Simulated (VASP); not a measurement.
# ThS2 (Fm-3m) in VASP: notebook, part 2 of 2

VASP 6.6.1. The steps go on from the part before.

### Step 5. Single point, PBE

This run uses another cell than the first one, of 31.95 Å³/atom.

Input file INCAR:

```
  PREC = Accurate
  ENCUT = 500
  EDIFF = 1E-6
  ISMEAR = 0
  SIGMA = 0.1
  LREAL = False
  LASPH = True
  NELM = 200
  ALGO = Normal
  ISIF = 2
  LWAVE = False
  LCHARG = False
  GGA = PE
  NBANDS = 19
  GGA_COMPAT = False
  LMAXMIX = 6
```

Input file KPOINTS:

```
regular mesh
0
Gamma
  4 4 4
```

Input file POSCAR:

```
ThS2
1.0
    0.0000000000      3.6322097209      3.6322097209
    3.6322097209      0.0000000000      3.6322097209
    3.6322097209      3.6322097209      0.0000000000
Th S
1 2
Direct
    0.0000000000      0.0000000000      0.0000000000
    0.2500000000      0.2500000000      0.2500000000
    0.7500000000      0.7500000000      0.7500000000
```

Potentials or basis: VASP PAW PBE potentials, release 64 (Th, S).

The run is started by

```sh
$ cat potpaw_PBE.64/Th/POTCAR potpaw_PBE.64/S/POTCAR > POTCAR
$ mpirun -np 1 vasp_std > vasp.out
```

OUTCAR:

```text
PREC = Accurate
   ENCUT = 500
   EDIFF = 1E-6
   ISMEAR = 0
   LREAL = False
   LASPH = True
   NELM = 200
   ISIF = 2
   GGA = PE

 ion  position               nearest neighbor table
   1  0.000  0.000  0.000-   3 3.15   3 3.15   3 3.15   2 3.15   2 3.15   2 3.15   3 3.15   2 3.15

   2  0.250  0.250  0.250-   1 3.15   1 3.15   1 3.15   1 3.15
   3  0.750  0.750  0.750-   1 3.15   1 3.15   1 3.15   1 3.15

  LATTYP: Found a face centered cubic cell.
 ALAT       =     7.2644194418

  Lattice vectors:

 A1 = (   0.0000000000,   3.6322097209,   3.6322097209)
 A2 = (   3.6322097209,   0.0000000000,   3.6322097209)
 A3 = (   3.6322097209,   3.6322097209,   0.0000000000)

Analysis of symmetry for initial positions (statically):
=====================================================================
 Subroutine PRICEL returns:
 Original cell was already a primitive cell.

 Routine SETGRP: Setting up the symmetry group for a
 face centered cubic supercell.

 Subroutine GETGRP returns: Found 48 space group operations
 (whereof 48 operations were pure point group operations)
 out of a pool of 48 trial point group operations.

The static configuration has the point symmetry O_h .

Analysis of symmetry for dynamics (positions and initial velocities):
=====================================================================
 Subroutine PRICEL returns:
 Original cell was already a primitive cell.

 Routine SETGRP: Setting up the symmetry group for a
 face centered cubic supercell.

 Subroutine GETGRP returns: Found 48 space group operations
 (whereof 48 operations were pure point group operations)
 out of a pool of 48 trial point group operations.

The dynamic configuration has the point symmetry O_h .

 Subroutine INISYM returns: Found 48 space group operations
 (whereof 48 operations are pure point group operations),
 and found     1 'primitive' translations

[... 95 lines left out ...]
   EFERMI_NEDOS =   21; number of points for ismear=-14 and -15
   IALGO  =     38    algorithm
   IMIX   =      4    mixing-type and parameters
     AMIX     =   0.40;   BMIX     =  1.00
     AMIX_MAG =   1.60;   BMIX_MAG =  1.00
  volume/ion in A,a.u.               =      31.95       215.58
  Fermi-wavevector in a.u.,A,eV,Ry     =   1.031884  1.949979 14.487282  1.064785
  Thomas-Fermi vector in A             =   2.166055
   LORBIT       =      0    0 simple, 1 ext, 2 COOP (PROOUT), +10 PAW based schemes
   GGA     = PE    functional components
   LHFCALC =     F    Hartree Fock is set to
   AEXX    =    0.0000 exact exchange contribution
   IVDW    =     0    specifies the selected vdW correction
   LEPSILON=     F    determine dielectric tensor
   LRPA    =     F    only Hartree local field effects (RPA)
 non-spin polarized calculation
 Gauss-broadening in eV      SIGMA  =   0.10
  energy-cutoff  :      500.00
  volume of cell :       95.84
 maximum number of plane-waves:      2468
 NGX is ok and might be reduce to    40
   NGX = 19   NGY = 19   NGZ = 19

 number of electron      23.9999999 magnetization

 Free energy of the ion-electron system (eV)
  ---------------------------------------------------
  ext. energy  EPLUGINS =         0.00000000
  ---------------------------------------------------
  free energy    TOTEN  =       -20.64452956 eV

  energy without entropy =      -20.64452956  energy(sigma->0) =      -20.64452956

 E-fermi :   3.0775     XC(G=0):  -8.6905

 val. band max:        2.6472887916   @ k =   0.5000   0.5000   0.0000
 cond. band min:       4.8992435192   @ k =   0.5000   0.5000   0.0000
 fundamental gap:      2.2519547276
 Fermi energy:         3.0775133539

 k-point     1 :       0.0000    0.0000    0.0000
  band No.  band energies     occupation
      1     -36.9391      2.00000
      2     -14.6004      2.00000
      3     -14.6004      2.00000
      4     -14.6004      2.00000
      5      -8.6883      2.00000
      6      -7.4612      2.00000
[... 153 lines left out ...]
      6      -7.8651      2.00000
[... 11 lines left out ...]
     18       5.2426      0.00000
     19       5.9454      0.00000

------------------------ aborting loop because EDIFF is reached ----------------------------------------

  FORCE on cell =-STRESS in cart. coord.  units (eV):
  Direction    XX          YY          ZZ          XY          YZ          ZX
  --------------------------------------------------------------------------------------
  -------------------------------------------------------------------------------------
  Total       -8.0650564     -8.0650564     -8.0650564     -0.0000000     -0.0000000     -0.0000000
  in kB     -134.8264959   -134.8264959   -134.8264959     -0.0000000     -0.0000000     -0.0000000
  external PRESSURE =    -134.8264959 kB  Pullay stress =       0.0000000 kB

 VOLUME and BASIS-vectors are now :
 -----------------------------------------------------------------------------
  energy-cutoff  :      500.00
  volume of cell :       95.84
      direct lattice vectors                 reciprocal lattice vectors
     0.000000000  3.632209721  3.632209721    -0.137657250  0.137657250  0.137657250
     3.632209721  0.000000000  3.632209721     0.137657250 -0.137657250  0.137657250
     3.632209721  3.632209721  0.000000000     0.137657250  0.137657250 -0.137657250

 POSITION                                       TOTAL-FORCE (eV/Angst)
 -----------------------------------------------------------------------------------
      0.00000      0.00000      0.00000        -0.000000     -0.000000      0.000000
      1.81610      1.81610      1.81610         0.000000     -0.000000      0.000000
      5.44831      5.44831      5.44831        -0.000000      0.000000     -0.000000
 -----------------------------------------------------------------------------------
    total drift:                               -0.000000     -0.000000      0.000000

  FREE ENERGIE OF THE ION-ELECTRON SYSTEM (eV)
  ---------------------------------------------------
  free  energy   TOTEN  =       -20.6445295556 eV

  energy  without entropy=      -20.6445295555  energy(sigma->0) =      -20.64452956
```

OSZICAR:

```text
N       E                     dE             d eps       ncg     rms          rms(c)
DAV:   1     0.191247213837E+03    0.19125E+03   -0.97673E+03   304   0.108E+03
DAV:   2    -0.275075882262E+01   -0.19400E+03   -0.18855E+03   470   0.226E+02
DAV:   3    -0.226899505067E+02   -0.19939E+02   -0.18810E+02   343   0.798E+01
DAV:   4    -0.235220675570E+02   -0.83212E+00   -0.83145E+00   578   0.161E+01
DAV:   5    -0.235262168715E+02   -0.41493E-02   -0.41487E-02   448   0.116E+00    0.190E+01
DAV:   6    -0.206077518702E+02    0.29185E+01   -0.10893E+01   441   0.132E+01    0.184E+01
DAV:   7    -0.206471630804E+02   -0.39411E-01   -0.20187E+00   506   0.661E+00    0.138E+01
DAV:   8    -0.208344489637E+02   -0.18729E+00   -0.20766E+00   453   0.625E+00    0.264E+00
DAV:   9    -0.206483070489E+02    0.18614E+00   -0.15478E+00   447   0.512E+00    0.566E-01
DAV:  10    -0.206434859913E+02    0.48211E-02   -0.77607E-02   452   0.153E+00    0.645E-01
DAV:  11    -0.206448779294E+02   -0.13919E-02   -0.82998E-03   453   0.442E-01    0.424E-01
DAV:  12    -0.206444870834E+02    0.39085E-03   -0.11513E-03   466   0.199E-01    0.693E-02
DAV:  13    -0.206445161383E+02   -0.29055E-04   -0.47826E-04   501   0.100E-01    0.199E-02
DAV:  14    -0.206445287139E+02   -0.12576E-04   -0.27641E-05   408   0.300E-02    0.147E-02
DAV:  15    -0.206445295556E+02   -0.84165E-06   -0.28725E-06   416   0.802E-03
   1 F= -.20644530E+02 E0= -.20644530E+02  d E =-.242186E-10
```

stdout:

```text
POSCAR found type information on POSCAR ThS
 POSCAR found :  2 types and       3 ions
 scaLAPACK will be used
 LDA part: xc-table for (Slater+PW92), standard interpolation
 POSCAR, INCAR and KPOINTS ok, starting setup
 FFT: planning ... GRIDC
 FFT: planning ... GRID_SOFT
 FFT: planning ... GRID
 WAVECAR not read
 entering main loop
```

It took 28 s on 1 thread of Intel Xeon Platinum 8259CL at 2.50GHz (Skylake/Cascade Lake), shared host; peak memory 0.24 GiB.

Results:

| Quantity | Value |
| --- | --- |
| Free energy | -20.6445 eV |
| Pressure | -13.5 GPa |
| Band gap on the k mesh | 2.25 eV |

Levels at points of the mesh, in eV from the valence-band top:
| k point | band 8 | band 9 | band 10 | band 11 | band 12 | band 13 | band 14 | band 15 | band 16 | band 17 |
| --- | --- | --- | --- | --- | --- | --- | --- | --- | --- | --- |
| (0.00, 0.00, 0.00) | -2.63 | -2.63 | -0.18 | -0.18 | -0.18 | 2.55 | 2.55 | 2.59 | 2.59 | 2.59 |
| (0.50, 0.00, 0.00) | -2.01 | -1.65 | -1.26 | -0.90 | -0.90 | 2.25 | 2.44 | 2.44 | 2.60 | 2.88 |
| (0.50, 0.50, 0.00) | -1.74 | -1.74 | -0.48 | -0.48 | 0.00 | 2.25 | 2.41 | 2.41 | 2.43 | 2.57 |

Caveat: the cell stands under tension; spin-orbit coupling is left out, which moves the levels of the heavy elements. A k mesh can miss the band edges.

### Step 6. Single point, PBE

This run uses another cell than the first one, of 24.80 Å³/atom.

Input file INCAR:

```
SYSTEM = ThS2
PREC = Accurate ; ENCUT = 500
EDIFF = 1E-6 ; ISMEAR = 0
SIGMA = 0.02 ; LREAL = .False.
LASPH = .True. ; NELM = 200
ALGO = Normal ; ISIF = 2
LWAVE = .False. ; LCHARG = .False.
GGA = PE ; NBANDS = 19
GGA_COMPAT = .False. ; LMAXMIX = 6
```

Input file KPOINTS:

```
regular mesh
0
Gamma
  6 6 6
  0 0 0
```

Input file POSCAR:

```
ThS2
1.0
    0.0000000000      3.3384135116      3.3384135116
    3.3384135116      0.0000000000      3.3384135116
    3.3384135116      3.3384135116      0.0000000000
Th S
1 2
Direct
    0.0000000000      0.0000000000      0.0000000000
    0.2500000000      0.2500000000      0.2500000000
    0.7500000000      0.7500000000      0.7500000000
```

Potentials or basis: VASP PAW PBE potentials, release 64 (Th, S).

The run is started by

```sh
$ cat potpaw_PBE.64/Th/POTCAR potpaw_PBE.64/S/POTCAR > POTCAR
$ mpirun -np 1 vasp_std > vasp.out
```

OUTCAR:

```text
SYSTEM = ThS2
   PREC = Accurate
   ENCUT = 500
   EDIFF = 1E-6
   ISMEAR = 0
   LREAL = .False.
   LASPH = .True.
   NELM = 200
   ISIF = 2
   GGA = PE

 ion  position               nearest neighbor table
   1  0.000  0.000  0.000-   3 2.89   3 2.89   3 2.89   2 2.89   3 2.89   2 2.89   2 2.89   2 2.89

   2  0.250  0.250  0.250-   1 2.89   1 2.89   1 2.89   1 2.89
   3  0.750  0.750  0.750-   1 2.89   1 2.89   1 2.89   1 2.89

  LATTYP: Found a face centered cubic cell.
 ALAT       =     6.6768270232

  Lattice vectors:

 A1 = (   0.0000000000,   3.3384135116,   3.3384135116)
 A2 = (   3.3384135116,   0.0000000000,   3.3384135116)
 A3 = (   3.3384135116,   3.3384135116,   0.0000000000)

Analysis of symmetry for initial positions (statically):
=====================================================================
 Subroutine PRICEL returns:
 Original cell was already a primitive cell.

 Routine SETGRP: Setting up the symmetry group for a
 face centered cubic supercell.

 Subroutine GETGRP returns: Found 48 space group operations
 (whereof 48 operations were pure point group operations)
 out of a pool of 48 trial point group operations.

[... 154 lines left out ...]
  energy without entropy =      -21.76171949  energy(sigma->0) =      -21.76171949

 E-fermi :   4.7864     XC(G=0):  -9.8009

 val. band max:        4.6981914741   @ k =  -0.1667   0.1667   0.0000
 cond. band min:       7.2826335063   @ k =   0.0000   0.0000   0.0000
 fundamental gap:      2.5844420322
 Fermi energy:         4.7863833929

 k-point     1 :       0.0000    0.0000    0.0000
  band No.  band energies     occupation
      1     -33.7193      2.00000
      2     -11.6257      2.00000
      3     -11.6257      2.00000
      4     -11.6257      2.00000
      5      -7.5423      2.00000
      6      -5.5641      2.00000
[... 329 lines left out ...]
      6      -5.7784      2.00000
[... 11 lines left out ...]
     18       8.5531      0.00000
     19       8.7198      0.00000

------------------------ aborting loop because EDIFF is reached ----------------------------------------

  FORCE on cell =-STRESS in cart. coord.  units (eV):
  Direction    XX          YY          ZZ          XY          YZ          ZX
  --------------------------------------------------------------------------------------
  -------------------------------------------------------------------------------------
  Total       -0.0216787     -0.0216787     -0.0216787      0.0000000     -0.0000000     -0.0000000
  in kB       -0.4667597     -0.4667597     -0.4667597      0.0000000     -0.0000000     -0.0000000
  external PRESSURE =      -0.4667597 kB  Pullay stress =       0.0000000 kB

 VOLUME and BASIS-vectors are now :
 -----------------------------------------------------------------------------
  energy-cutoff  :      500.00
  volume of cell :       74.41
      direct lattice vectors                 reciprocal lattice vectors
     0.000000000  3.338413512  3.338413512    -0.149771740  0.149771740  0.149771740
     3.338413512  0.000000000  3.338413512     0.149771740 -0.149771740  0.149771740
     3.338413512  3.338413512  0.000000000     0.149771740  0.149771740 -0.149771740

 POSITION                                       TOTAL-FORCE (eV/Angst)
 -----------------------------------------------------------------------------------
      0.00000      0.00000      0.00000        -0.000000     -0.000000     -0.000000
      1.66921      1.66921      1.66921         0.000000      0.000000      0.000000
      5.00762      5.00762      5.00762        -0.000000     -0.000000     -0.000000
 -----------------------------------------------------------------------------------
    total drift:                                0.000000      0.000000      0.000000

  FREE ENERGIE OF THE ION-ELECTRON SYSTEM (eV)
  ---------------------------------------------------
  free  energy   TOTEN  =       -21.7617194885 eV

  energy  without entropy=      -21.7617194885  energy(sigma->0) =      -21.76171949
```

Wall time 32 s (1 thread of Intel Xeon Platinum 8259CL at 2.50GHz (Skylake/Cascade Lake), shared host); peak memory 0.21 GiB.

Results:

* Free energy: -21.7617 eV
* Pressure: 0.0 GPa
* Band gap on the k mesh: 2.58 eV (least direct gap 2.62 eV)

Levels at points of the mesh, in eV from the valence-band top:
```
           k point  band 8  band 9  band 10  band 11  band 12  band 13  band 14  band 15  band 16  band 17
(0.00, 0.00, 0.00)   -3.61   -3.61    -0.25    -0.25    -0.25     2.58     2.58     3.75     3.75     3.75
(0.50, 0.00, 0.00)   -2.84   -1.86    -1.61    -1.08    -1.08     2.90     3.44     3.44     3.45     3.45
(0.50, 0.50, 0.00)   -2.06   -2.06    -0.65    -0.65    -0.02     2.60     2.90     3.37     3.37     3.72
```

Caveat: spin-orbit coupling is left out, which moves the levels of the heavy elements. A k mesh can miss the band edges.

### Step 7. The runs side by side

```csv
cell,k mesh,smearing,gap on the mesh (eV),pressure (GPa)
"a = 4.797 Å, angles 60.0°, 3 atoms",4 × 4 × 4,gaussian 0.1 eV,2.58,-3.9
"a = 4.880 Å, angles 60.0°, 3 atoms",4 × 4 × 4,gaussian 0.1 eV,2.55,-7.3
"a = 4.964 Å, angles 60.0°, 3 atoms",4 × 4 × 4,gaussian 0.1 eV,2.51,-9.9
"a = 5.137 Å, angles 60.0°, 3 atoms",4 × 4 × 4,gaussian 0.1 eV,2.25,-13.5
"a = 4.721 Å, angles 60.0°, 3 atoms",6 × 6 × 6,gaussian 0.02 eV,2.58,0.0
```

Alike in all rows: task single point; level PBE; potentials or basis VASP PAW PBE potentials, release 64 (Th, S); no spin polarisation; cutoff (eV) 500.

Caveats: spin-orbit coupling is left out, which moves the levels of the heavy elements; the cell stands under tension (at least some runs).

Total energies depend on the potentials used, so only differences within one code and one set of settings carry meaning.
